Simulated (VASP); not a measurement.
# NaCr (Pm-3m) in VASP: notebook

The runs below take NaCr through relaxation of cell and atoms, with r2SCAN, r2SCAN+D3(BJ).

Everything below comes from runs of VASP 6.6.1. Logs are shortened: lines on timing, memory, paths and dates and some standing lists are left out, and cuts for length are marked.

### Step 1. Starting point

Symmetry: Pm-3m, No. 221, cubic system. Conventional cell: a = 3.264 Å, b = 3.264 Å, c = 3.264 Å, α = 90.00°, β = 90.00°, γ = 90.00°. Around Na (site symmetry m-3m) lie 8 Cr at 2.83 Å. Around Cr (site symmetry m-3m) lie 8 Na at 2.83 Å.

The cell was built by a generator and needn't be a form met in nature.

### Step 2. Relaxation of cell and atoms, r2SCAN, collinear spin, ferromagnetic start

INCAR reads:

```
SYSTEM = NaCr
ALGO = Normal ; EDIFF = 1E-7
EDIFFG = -0.01 ; ENCUT = 600
IBRION = 2 ; ISIF = 3
ISMEAR = 1 ; ISPIN = 2
LASPH = .TRUE. ; LCHARG = .FALSE.
LMAXMIX = 4 ; LMIXTAU = .TRUE.
LORBIT = 11 ; LREAL = .FALSE.
LWAVE = .FALSE. ; MAGMOM = 0 3
METAGGA = R2SCAN ; NELM = 100
NSW = 60 ; PREC = Accurate
SIGMA = 0.1
```

KPOINTS reads:

```
k-points
0
G
  8 8 8
  0 0 0
```

POSCAR reads:

```
NaCr
1.0
    3.2638326300      0.0000000000      0.0000000000
    0.0000000000      3.2638326300      0.0000000000
    0.0000000000      0.0000000000      3.2638326300
Na Cr
1 1
Direct
    0.5000000000      0.5000000000      0.5000000000
    0.0000000000      0.0000000000      0.0000000000
```

Potentials or basis: VASP PAW PBE potentials, release 64 (Na_pv, Cr_pv).

The run is started by

```console
$ cat potpaw_PBE.64/Na_pv/POTCAR potpaw_PBE.64/Cr_pv/POTCAR > POTCAR
$ mpirun -np 1 vasp_std > vasp.out
```

OUTCAR:

```text
SYSTEM = NaCr
   EDIFF = 1E-7
   EDIFFG = -0.01
   ENCUT = 600
   IBRION = 2
   ISIF = 3
   ISMEAR = 1
   ISPIN = 2
   LASPH = .TRUE.
   LORBIT = 11
   LREAL = .FALSE.
   METAGGA = R2SCAN
   NELM = 100
   NSW = 60
   PREC = Accurate

 ion  position               nearest neighbor table
   1  0.500  0.500  0.500-   2 2.83   2 2.83   2 2.83   2 2.83   2 2.83   2 2.83   2 2.83   2 2.83

   2  0.000  0.000  0.000-   1 2.83   1 2.83   1 2.83   1 2.83   1 2.83   1 2.83   1 2.83   1 2.83

  LATTYP: Found a simple cubic cell.
 ALAT       =     3.2638326300

  Lattice vectors:

 A1 = (   3.2638326300,   0.0000000000,   0.0000000000)
 A2 = (   0.0000000000,   3.2638326300,   0.0000000000)
 A3 = (   0.0000000000,   0.0000000000,   3.2638326300)

Analysis of symmetry for initial positions (statically):
=====================================================================
 Subroutine PRICEL returns:
 Original cell was already a primitive cell.

 Routine SETGRP: Setting up the symmetry group for a
 simple cubic supercell.

 Subroutine GETGRP returns: Found 48 space group operations
 (whereof 48 operations were pure point group operations)
 out of a pool of 48 trial point group operations.

The static configuration has the point symmetry O_h .

Analysis of symmetry for dynamics (positions and initial velocities):
=====================================================================
 Subroutine PRICEL returns:
 Original cell was already a primitive cell.

 Routine SETGRP: Setting up the symmetry group for a
 simple cubic supercell.

 Subroutine GETGRP returns: Found 48 space group operations
 (whereof 48 operations were pure point group operations)
 out of a pool of 48 trial point group operations.

The dynamic configuration has the point symmetry O_h .

Analysis of structural, dynamic, and magnetic symmetry:
=====================================================================
 Subroutine PRICEL returns:
 Original cell was already a primitive cell.

 Routine SETGRP: Setting up the symmetry group for a
 simple cubic supercell.

 Subroutine GETGRP returns: Found 48 space group operations
 (whereof 48 operations were pure point group operations)
 out of a pool of 48 trial point group operations.

The overall configuration has the point symmetry O_h .

 Subroutine INISYM returns: Found 48 space group operations
 (whereof 48 operations are pure point group operations),
 and found     1 'primitive' translations

----------------------------------------------------------------------------------------

                                     Primitive cell

  volume of cell :      34.7683

  direct lattice vectors                    reciprocal lattice vectors
     3.263832630  0.000000000  0.000000000     0.306388260  0.000000000  0.000000000
     0.000000000  3.263832630  0.000000000     0.000000000  0.306388260  0.000000000
     0.000000000  0.000000000  3.263832630     0.000000000  0.000000000  0.306388260

  length of vectors
     3.263832630  3.263832630  3.263832630     0.306388260  0.306388260  0.306388260

  position of ions in fractional coordinates (direct lattice)
     0.500000000  0.500000000  0.500000000
     0.000000000  0.000000000  0.000000000

  ion indices of the primitive-cell ions
   primitive index   ion index
                 1           1
                 2           2

----------------------------------------------------------------------------------------

 KPOINTS: k-points

Automatic generation of k-mesh.
 Grid dimensions read from file:
 generate k-points for:    8    8    8

 Generating k-lattice:

  Cartesian coordinates                     Fractional coordinates (reciprocal lattice)
     0.038298532  0.000000000  0.000000000     0.125000000  0.000000000  0.000000000
     0.000000000  0.038298532  0.000000000     0.000000000  0.125000000  0.000000000
     0.000000000  0.000000000  0.038298532     0.000000000  0.000000000  0.125000000

  Length of vectors
     0.038298532  0.038298532  0.038298532

  Shift w.r.t. Gamma in fractional coordinates (k-lattice)
     0.000000000  0.000000000  0.000000000

 Subroutine IBZKPT returns following result:
 ===========================================

 Found     35 irreducible k-points:

 Following reciprocal coordinates:
            Coordinates               Weight
  0.000000  0.000000  0.000000      1.000000
  0.125000  0.000000  0.000000      6.000000
  0.250000  0.000000  0.000000      6.000000
  0.375000  0.000000  0.000000      6.000000
  0.500000  0.000000  0.000000      3.000000
  0.125000  0.125000  0.000000     12.000000
[... 16 lines left out ...]
  0.375000  0.375000  0.125000     24.000000
  0.500000  0.375000  0.125000     24.000000
 [... further k-points ...]
   k-points           NKPTS =     35   k-points in BZ     NKDIM =     35   number of bands    NBANDS=     15
   number of dos      NEDOS =    301   number of ions     NIONS =      2
   total plane-waves  NPLWV =  21952
   dimension x,y,z NGX =    28 NGY =   28 NGZ =   28
   dimension x,y,z NGXF=    56 NGYF=   56 NGZF=   56
   ions per type =               1   1
   NGX,Y,Z   is equivalent  to a cutoff of  14.26, 14.26, 14.26 a.u.
   NGXF,Y,Z  is equivalent  to a cutoff of  28.52, 28.52, 28.52 a.u.
 SYSTEM =  NaCr
   PREC   = accura    normal or accurate (medium, high low for compatibility)
   ISTART =      0    job   : 0-new  1-cont  2-samecut
   ICHARG =      2    charge: 1-file 2-atom 10-const
   ISPIN  =      2    spin polarized calculation?
   LNONCOLLINEAR =      F non collinear calculations
   LSORBIT =      F    spin-orbit coupling
   LASPH  =      T    aspherical Exc in radial PAW
   ENCUT  =  600.0 eV  44.10 Ry    6.64 a.u.   6.52  6.52  6.52*2*pi/ulx,y,z
   NELM   =    100;   NELMIN=  2; NELMDL= -5     # of ELM steps
   EDIFF  = 0.1E-06   stopping-criterion for ELM
   LREAL  =      F    real-space projection
   EDIFFG = -.1E-01   stopping-criterion for IOM
   NSW    =     60    number of steps for IOM
   IBRION =      2    ionic relax: 0-MD 1-quasi-New 2-CG
   NFREE  =      1    steps in history (QN), initial steepest desc. (CG)
   ISIF   =      3    stress and relaxation
   ISYM   =      2    0-nonsym 1-usesym 2-fastsym
   POTIM  = 0.5000    time-step for ionic-motion
   TEBEG  =    0.0;   TEEND  =   0.0 temperature during run
   PSTRESS=    0.0 pullay stress
   NELECT =      19.0000    total number of electrons
   NUPDOWN=      -1.0000    fix difference up-down
   EMIN   =  10.00;   EMAX   =-10.00  energy-range for DOS
   EFERMI =   0.00;   METHOD = LEGACY
   ISMEAR =     1;   SIGMA  =   0.10  broadening in eV -4-tet -1-fermi 0-gaus
   EFERMI_NEDOS =   21; number of points for ismear=-14 and -15
   IALGO  =     38    algorithm
   IMIX   =      4    mixing-type and parameters
     AMIX     =   0.40;   BMIX     =  1.00
     AMIX_MAG =   1.60;   BMIX_MAG =  1.00
  volume/ion in A,a.u.               =      17.38       117.31
  Fermi-wavevector in a.u.,A,eV,Ry     =   1.338438  2.529280 24.373686  1.791415
  Thomas-Fermi vector in A             =   2.466908
   LORBIT       =     11    0 simple, 1 ext, 2 COOP (PROOUT), +10 PAW based schemes
   METAGGA = R2SCAN    functional components
   LHFCALC =     F    Hartree Fock is set to
   AEXX    =    0.0000 exact exchange contribution
   IVDW    =     0    specifies the selected vdW correction
   LEPSILON=     F    determine dielectric tensor
   LRPA    =     F    only Hartree local field effects (RPA)
 conjugate gradient relaxation of ions
 spin polarized calculation
 Methfessel and Paxton  Order N= 1 SIGMA  =   0.10
  energy-cutoff  :      600.00
  volume of cell :       34.77
 maximum number of plane-waves:      1189
 NGX is ok and might be reduce to    28
   NGX = 13   NGY = 13   NGZ = 13

--------------------------------------- Ionic step        1  -------------------------------------------

 number of electron      19.0000004 magnetization       4.5988216

 Free energy of the ion-electron system (eV)
  ---------------------------------------------------
  ext. energy  EPLUGINS =         0.00000000
  ---------------------------------------------------
  free energy    TOTEN  =       -16.32851637 eV

  energy without entropy =      -16.32838309  energy(sigma->0) =      -16.32847194

 E-fermi :   4.9082     XC(G=0): -10.8575

 val. band max:        4.8849356984   @ k =   0.3750   0.3750   0.3750
 cond. band min:       4.9101420094   @ k =   0.5000   0.3750   0.0000
 fundamental gap:      0.0252063111
 Fermi energy:         4.9082185574

 spin component 1

 k-point     1 :       0.0000    0.0000    0.0000
  band No.  band energies     occupation
      1     -41.0765      1.00000
      2     -41.0765      1.00000
      3     -41.0765      1.00000
      4     -19.9028      1.00000
      5     -19.9028      1.00000
      6     -19.9028      1.00000
      7      -1.7755      1.00000
      8       2.2457      1.00000
      9       2.2457      1.00000
     10       3.7192      1.00000
     11       3.7192      1.00000
     12       3.7192      1.00000
     13       6.7914     -0.00000
     14      12.7685      0.00000
     15      12.7685      0.00000
[... 991 lines left out ...]
  energy  without entropy=      -16.9198364029  energy(sigma->0) =      -16.92018993

--------------------------------------- Ionic step        5  -------------------------------------------

 number of electron      19.0000017 magnetization       5.1137336

 Free energy of the ion-electron system (eV)
  ---------------------------------------------------
  ext. energy  EPLUGINS =         0.00000000
  ---------------------------------------------------
  free energy    TOTEN  =       -16.92053597 eV

  energy without entropy =      -16.91993235  energy(sigma->0) =      -16.92033477

 E-fermi :   2.4880     XC(G=0):  -9.1335

 val. band max:        2.4810499506   @ k =   0.5000   0.2500   0.2500
 cond. band min:       2.5020730319   @ k =   0.5000   0.3750   0.2500
 fundamental gap:      0.0210230813
 Fermi energy:         2.4880241337

 spin component 1

 k-point     1 :       0.0000    0.0000    0.0000
  band No.  band energies     occupation
      1     -43.1525      1.00000
      2     -43.1525      1.00000
      3     -43.1525      1.00000
      4     -22.6296      1.00000
      5     -22.6296      1.00000
      6     -22.6296      1.00000
      7      -3.0600      1.00000
      8       0.6019      1.00000
      9       0.6019      1.00000
     10       1.4886      1.00000
     11       1.4886      1.00000
     12       1.4886      1.00000
     13       4.9811      0.00000
     14       8.1881      0.00000
     15       8.1881      0.00000
[... 879 lines left out ...]
  FREE ENERGIE OF THE ION-ELECTRON SYSTEM (eV)
  ---------------------------------------------------
  free  energy   TOTEN  =       -16.9205359712 eV

  energy  without entropy=      -16.9199323550  energy(sigma->0) =      -16.92033477

 reached required accuracy - stopping structural energy minimisation

 total charge

# of ion       s       p       d       tot
------------------------------------------
    1        0.095   5.990   0.000   6.085
    2        0.363   6.067   4.150  10.580
--------------------------------------------------
tot          0.458  12.056   4.150  16.665

 magnetization (x)

# of ion       s       p       d       tot
------------------------------------------
    1       -0.005   0.012   0.000   0.007
    2        0.123   0.039   4.111   4.273
--------------------------------------------------
tot          0.118   0.050   4.111   4.279
```

It took 16 min on 1 thread of Intel Xeon Platinum 8259CL at 2.50GHz (Skylake/Cascade Lake), shared host; peak memory 0.21 GiB.

What came out:

```
Free energy                                           : -16.9205 eV
Relaxed volume                                        : 25.37 Å³/atom
Relaxed cell                                          : a = 3.702 Å, b = 3.702 Å, c = 3.702 Å, α = 90.00°, β = 90.00°, γ = 90.00°
Space group after relaxing (to 0.05 Å)                : Pm-3m (No. 221)
Energy gained by relaxing                             : 296.0 meV/atom
Ionic steps                                           : 5
Pressure after relaxing                               : 0.0 GPa
Band gap on the k mesh                                : none (metal or under the smearing width)
Net moment                                            : 5.11 μB per cell
Site moments                                          : Na +0.01; Cr +4.27 μB
Valence electrons inside the program's atomic spheres : Na 6.08; Cr 10.58
```

Step by step:
```
step  energy change (eV)  largest force (eV/Å)  pressure (GPa)  volume (Å³)
   1              0.0000                0.0000           16.07        34.77
   2             -0.5215                0.0000            4.13        44.30
   3             -0.5905                0.0000            0.46        49.52
   4             -0.5919                0.0000            0.16        50.29
   5             -0.5920                0.0000            0.00        50.74
```

Final structure:
```cif
data_structure
_symmetry_space_group_name_H-M 'P 1'
_symmetry_Int_Tables_number 1
_cell_length_a 3.7020
_cell_length_b 3.7020
_cell_length_c 3.7020
_cell_angle_alpha 90.000
_cell_angle_beta 90.000
_cell_angle_gamma 90.000
_cell_volume 50.74
loop_
_atom_site_label
_atom_site_type_symbol
_atom_site_fract_x
_atom_site_fract_y
_atom_site_fract_z
_atom_site_occupancy
Na1 Na 0.50000 0.50000 0.50000 1
Cr1 Cr 0.00000 0.00000 0.00000 1
```

Levels at points of the mesh, in eV from the Fermi level:
Spin up:
| k point | band 8 | band 9 | band 10 | band 11 | band 12 | band 13 | band 14 | band 15 |
| --- | --- | --- | --- | --- | --- | --- | --- | --- |
| (0.00, 0.00, 0.00) | -1.89 | -1.89 | -1.00 | -1.00 | -1.00 | 2.49 | 5.70 | 5.70 |
| (0.50, 0.00, 0.00) | -1.91 | -1.71 | -1.31 | -1.31 | -0.96 | -0.30 | 2.50 | 7.52 |
| (0.50, 0.50, 0.00) | -2.08 | -1.27 | -1.27 | -0.60 | 0.05 | 0.05 | 0.78 | 2.51 |
| (0.50, 0.50, 0.50) | -1.92 | -1.92 | -0.58 | -0.58 | 1.94 | 1.94 | 1.94 | 2.44 |
Spin down:
```
           k point  band 5  band 6  band 7  band 8  band 9  band 10
(0.00, 0.00, 0.00)  -25.10  -25.10   -4.40    2.19    2.19     4.33
(0.50, 0.00, 0.00)  -25.10  -25.10   -1.63   -1.17    2.81     3.67
(0.50, 0.50, 0.00)  -25.12  -25.09    0.95    1.14    1.14     1.17
(0.50, 0.50, 0.50)  -25.12  -25.12    1.77    1.77    1.77     3.71
```

Caveat: the volume moved by over 15 % at a fixed basis, so the end points are rough; the PAW data sets were made with another functional, which shifts forces and pressure a little.

### Step 3. Relaxation of cell and atoms, r2SCAN+D3(BJ), collinear spin, ferromagnetic start

INCAR reads:

```
  PREC = Accurate
  ENCUT = 600
  EDIFF = 1E-6
  ISMEAR = 1
  SIGMA = 0.1
  LREAL = False
  LASPH = True
  NELM = 150
  ALGO = Normal
  ISIF = 3
  LWAVE = False
  LCHARG = False
  ISPIN = 2
  MAGMOM = 0 3
  LORBIT = 11
  LMAXMIX = 4
  METAGGA = R2SCAN
  LMIXTAU = True
  IVDW = 12
  VDW_S6 = 1.0
  VDW_S8 = 0.78981345
  VDW_A1 = 0.49484001
  VDW_A2 = 5.73083694
  IBRION = 2
  NSW = 60
  EDIFFG = -0.02
```

KPOINTS reads:

```
regular mesh
0
Gamma
  8 8 8
```

POSCAR is that of step 2.

Potentials or basis: VASP PAW PBE potentials, release 64 (Na_pv, Cr_pv).

The run is started by

```console
$ cat potpaw_PBE.64/Na_pv/POTCAR potpaw_PBE.64/Cr_pv/POTCAR > POTCAR
$ mpirun -np 1 vasp_std > vasp.out
```

Run time: 9.8 min. Hardware: 1 thread of Intel Xeon Platinum 8259CL at 2.50GHz (Skylake/Cascade Lake), shared host; peak memory 0.22 GiB.

The run converged. Its results:

```yaml
Free_energy: -17.2196 eV
Relaxed_volume: 24.07 Å³/atom
Relaxed_cell: a = 3.638 Å, b = 3.638 Å, c = 3.638 Å, α = 90.00°, β = 90.00°, γ = 90.00°
Space_group_after_relaxing_to_0.05_Å: Pm-3m (No. 221)
Energy_gained_by_relaxing: 295.5 meV/atom
Ionic_steps: 3
Pressure_after_relaxing: 0.1 GPa
Band_gap_on_the_k_mesh: none (metal or under the smearing width)
Net_moment: 5.09 μB per cell
Site_moments: Na +0.01; Cr +4.26 μB
Valence_electrons_inside_the_program's_atomic_spheres: Na 6.10; Cr 10.59
Dispersion_energy_per_atom: -0.154 eV
```

Step by step:
| step | energy change (eV) | largest force (eV/Å) | pressure (GPa) | volume (Å³) |
| --- | --- | --- | --- | --- |
| 1 | 0.0000 | 0.0000 | 14.67 | 34.77 |
| 2 | -0.4358 | 0.0000 | 3.88 | 43.41 |
| 3 | -0.5911 | 0.0000 | 0.09 | 48.15 |

Final structure:
```
Na Cr
1.0
     3.63790    0.00000    0.00000
     0.00000    3.63790    0.00000
     0.00000    0.00000    3.63790
Na Cr
1 1
Direct
  0.50000 0.50000 0.50000
  0.00000 0.00000 0.00000
```

Levels at points of the mesh, in eV from the Fermi level:
Spin up:
| k point | band 9 | band 10 | band 11 | band 12 | band 13 | band 14 | band 15 |
| --- | --- | --- | --- | --- | --- | --- | --- |
| (0.00, 0.00, 0.00) | -1.99 | -1.02 | -1.02 | -1.02 | 5.93 | 5.93 | 5.93 |
| (0.50, 0.00, 0.00) | -1.79 | -1.36 | -1.36 | -0.99 | -0.26 | 2.42 | 7.80 |
| (0.50, 0.50, 0.00) | -1.32 | -1.32 | -0.59 | 0.04 | 0.04 | 0.91 | 2.43 |
| (0.50, 0.50, 0.50) | -2.02 | -0.57 | -0.57 | 1.98 | 1.98 | 1.98 | 2.37 |
Spin down:
```tsv
k point	band 3	band 4	band 5	band 6	band 7	band 8	band 9	band 10	band 11	band 12
(0.00, 0.00, 0.00)	-40.30	-25.05	-25.05	-25.05	-4.55	2.07	2.07	4.30	4.30	4.30
(0.50, 0.00, 0.00)	-40.30	-25.08	-25.05	-25.05	-1.70	-1.22	2.71	3.62	3.62	4.37
(0.50, 0.50, 0.00)	-40.30	-25.08	-25.08	-25.04	0.87	1.13	1.16	1.16	3.72	3.72
(0.50, 0.50, 0.50)	-40.32	-25.07	-25.07	-25.07	1.69	1.69	1.69	3.78	3.78	3.78
```

Caveat: the volume moved by over 15 % at a fixed basis, so the end points are rough; the PAW data sets were made with another functional, which shifts forces and pressure a little; pairwise dispersion overbinds metals, which lowers pressure and volume.

### Step 4. For comparison

An earlier run on the cell as given: functional PBE; potentials or basis VASP PAW PBE potentials, release 64 (Na_pv, Cr_pv); cutoff 520 eV; k mesh 8 × 8 × 8; occupations fermi-dirac, width 0.05 eV; collinear spin, ferromagnetic start; starting moments [0.0, 3.0] μB.

* Pressure: 15.5 GPa
* Band gap on the k mesh: none (metal or under the smearing width)
* Net moment: 4.52 μB per cell
* Site moments: Na +0.01; Cr +3.91 μB
* Valence electrons inside the program's atomic spheres: Na 6.20; Cr 10.58

### Step 5. Overview

```csv
task,level,cell,cutoff (eV),smearing,gap on the mesh (eV),pressure (GPa),moment (μB),relaxed volume (Å³/atom)
relaxation of cell and atoms,r2SCAN,relaxed,600,methfessel-paxton 0.1 eV,none,0.0,5.11,25.37
relaxation of cell and atoms,r2SCAN+D3(BJ),relaxed,600,methfessel-paxton 0.1 eV,none,0.1,5.09,24.07
single point,PBE,as given,520,fermi-dirac 0.05 eV,none,15.5,4.52,-
```

Alike in all rows: potentials or basis VASP PAW PBE potentials, release 64 (Na_pv, Cr_pv); spin collinear, ferromagnetic start; k mesh 8 × 8 × 8.

Caveats: the volume moved by over 15 % at a fixed basis, so the end points are rough (some runs); the PAW data sets were made with another functional, which shifts forces and pressure a little (some runs); pairwise dispersion overbinds metals, which lowers pressure and volume (some runs); so large a pressure means that the cell lies far from this level's equilibrium, or that cutoff or potentials fall short (some runs).

Total energies depend on the potentials used, so only differences within one code and one set of settings carry meaning.
